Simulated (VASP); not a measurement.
All values below come from TPSS meta-GGA, VASP's PBE PAW potentials (set 64) (plane waves; VASP 6.6.1).

VASP ran on this input.

### KPOINTS
```
Automatic mesh
0
Gamma
  4 4 6
```

**POSCAR**
```
ZnF2
1.0
  4.7473797106   0.0000000000   0.0000000000
  0.0000000000   4.7473797106   0.0000000000
  0.0000000000   0.0000000000   3.1580222939
Zn F
2 4
Cartesian
  4.7473797106   4.7473797106   0.0000000000
  2.3736898553   2.3736898553   1.5790111470
  1.4433351429   1.4433351429   0.0000000000
  3.8170249982   0.9303547124   1.5790111470
  0.9303547124   3.8170249982   1.5790111470
  3.3040445677   3.3040445677   3.1580222939
```

### INCAR
```
ALGO  =  Normal
EDIFF  =  1E-6
EDIFFG  =  -0.02
ENCUT  =  520
IBRION  =  2
ISIF  =  3
ISMEAR  =  0
LASPH  =  .TRUE.
LCHARG  =  .FALSE.
LMAXMIX  =  4
LMIXTAU  =  .TRUE.
LREAL  =  .FALSE.
LWAVE  =  .FALSE.
METAGGA  =  TPSS
NELM  =  100
NSW  =  60
PREC  =  Accurate
SIGMA  =  0.05
SYSTEM  =  ZnF2
```

POTCAR, in this order: Zn F (PBE.64 set). Program: vasp_std.

The resulting files:

OUTCAR:
```
 ion  position               nearest neighbor table
   1  0.000  0.000  0.000-   3 2.04   6 2.04   5 2.06   4 2.06   4 2.06   5 2.06
   2  0.500  0.500  0.500-   4 2.04   5 2.04   3 2.06   6 2.06   3 2.06   6 2.06
   3  0.304  0.304  0.000-   1 2.04   2 2.06   2 2.06
   4  0.804  0.196  0.500-   2 2.04   1 2.06   1 2.06
   5  0.196  0.804  0.500-   2 2.04   1 2.06   1 2.06
   6  0.696  0.696  0.000-   1 2.04   2 2.06   2 2.06
  LATTYP: Found a simple tetragonal cell.
 ALAT       =     4.7473797106
 C/A-ratio  =     0.6652137571
 Subroutine PRICEL returns:
 Original cell was already a primitive cell.
 Subroutine GETGRP returns: Found 16 space group operations
The static configuration has the point symmetry D_2h.
 The point group associated with its full space group is D_4h.
The dynamic configuration has the point symmetry D_2h.
 Subroutine INISYM returns: Found 16 space group operations
 Subroutine IBZKPT returns following result:
 Found     24 irreducible k-points:

 Following reciprocal coordinates:
            Coordinates               Weight
  0.000000  0.000000  0.000000      1.000000
  0.250000  0.000000  0.000000      4.000000
  0.500000  0.000000  0.000000      2.000000
  0.250000  0.250000  0.000000      4.000000
  0.500000  0.250000  0.000000      4.000000
  0.500000  0.500000  0.000000      1.000000
  0.000000  0.000000  0.166667      2.000000
  0.250000  0.000000  0.166667      8.000000
  0.500000  0.000000  0.166667      4.000000
  0.250000  0.250000  0.166667      8.000000
  0.500000  0.250000  0.166667      8.000000
  0.500000  0.500000  0.166667      2.000000
  0.000000  0.000000  0.333333      2.000000
  0.250000  0.000000  0.333333      8.000000
  0.500000  0.000000  0.333333      4.000000
  0.250000  0.250000  0.333333      8.000000
  0.500000  0.250000  0.333333      8.000000
  0.500000  0.500000  0.333333      2.000000
...
```

### OSZICAR
```
       N       E                     dE             d eps       ncg     rms          rms(c)
DAV:   1     0.605981924821E+03    0.60598E+03   -0.28194E+04  1495   0.235E+03
DAV:   2     0.325713263811E+02   -0.57341E+03   -0.54947E+03  1642   0.558E+02
DAV:   3    -0.395033076898E+02   -0.72075E+02   -0.71547E+02  1782   0.218E+02
DAV:   4    -0.412165632517E+02   -0.17133E+01   -0.17120E+01  1649   0.359E+01
DAV:   5    -0.412352245910E+02   -0.18661E-01   -0.18660E-01  1747   0.349E+00    0.136E+01
DAV:   6    -0.497426262135E+02   -0.85074E+01   -0.11914E+02  1488   0.129E+02    0.106E+01
DAV:   7    -0.499739509937E+02   -0.23132E+00   -0.22530E+00  2131   0.240E+01    0.758E+00
DAV:   8    -0.501117496898E+02   -0.13780E+00   -0.91544E+00  2256   0.320E+01    0.473E+00
DAV:   9    -0.495084262636E+02    0.60332E+00   -0.12728E+00  1524   0.106E+01    0.247E+00
DAV:  10    -0.498855725818E+02   -0.37715E+00   -0.99035E-01  1502   0.919E+00    0.590E-01
DAV:  11    -0.499376768169E+02   -0.52104E-01   -0.18508E-01  1566   0.497E+00    0.772E-01
DAV:  12    -0.499522391478E+02   -0.14562E-01   -0.32589E-02  1756   0.173E+00    0.221E-01
DAV:  13    -0.499190364575E+02    0.33203E-01   -0.20124E-02  1502   0.150E+00    0.180E-01
DAV:  14    -0.499522341164E+02   -0.33198E-01   -0.45258E-03  1740   0.929E-01    0.171E-01
DAV:  15    -0.499531362291E+02   -0.90211E-03   -0.57219E-04  1761   0.240E-01    0.103E-01
DAV:  16    -0.499541980655E+02   -0.10618E-02   -0.13394E-03  1604   0.391E-01    0.113E-02
DAV:  17    -0.499543050735E+02   -0.10701E-03   -0.48301E-05  1591   0.868E-02    0.346E-03
DAV:  18    -0.499543103117E+02   -0.52382E-05   -0.72248E-06  1593   0.254E-02    0.712E-03
DAV:  19    -0.499543148324E+02   -0.45207E-05   -0.42694E-06  1558   0.195E-02    0.185E-03
DAV:  20    -0.499543155924E+02   -0.76007E-06   -0.75177E-07   954   0.113E-02
   1 F= -.49954316E+02 E0= -.49954316E+02  d E =-.499543E+02
```

### OUTCAR
```
------------------------ aborting loop because EDIFF is reached ----------------------------------------
  FORCE on cell =-STRESS in cart. coord.  units (eV):
  Direction    XX          YY          ZZ          XY          YZ          ZX
  --------------------------------------------------------------------------------------
  Total        0.0931130      0.0931130      0.0917117      0.0000000      0.0000000      0.0000000
  in kB        2.0960324      2.0960324      2.0644876      0.0000000      0.0000000      0.0000000
  external PRESSURE =       2.0855174 kB  Pullay stress =       0.0000000 kB
  volume of cell :       71.17
      direct lattice vectors                 reciprocal lattice vectors
     4.747379711  0.000000000  0.000000000     0.210642515  0.000000000  0.000000000
     0.000000000  4.747379711  0.000000000     0.000000000  0.210642515  0.000000000
     0.000000000  0.000000000  3.158022294     0.000000000  0.000000000  0.316653876
 POSITION                                       TOTAL-FORCE (eV/Angst)
 -----------------------------------------------------------------------------------
      0.00000      0.00000      0.00000        -0.000000     -0.000000      0.000000
      2.37369      2.37369      1.57901        -0.000000     -0.000000      0.000000
      1.44334      1.44334      0.00000         0.003024      0.003024      0.000000
      3.81702      0.93035      1.57901         0.003024     -0.003024      0.000000
      0.93035      3.81702      1.57901        -0.003024      0.003024      0.000000
      3.30404      3.30404      0.00000        -0.003024     -0.003024      0.000000
 -----------------------------------------------------------------------------------
    total drift:                                0.000000      0.000000     -0.000000
  FREE ENERGIE OF THE ION-ELECTRON SYSTEM (eV)
  ---------------------------------------------------
  free  energy   TOTEN  =       -49.9543155924 eV

  energy  without entropy=      -49.9543155924  energy(sigma->0) =      -49.95431559

 reached required accuracy - stopping structural energy minimisation
```
(Selected blocks of OUTCAR.)

The compound is ZnF2 in the rutile structure. It was relaxed first. The start is the result of an earlier pass.
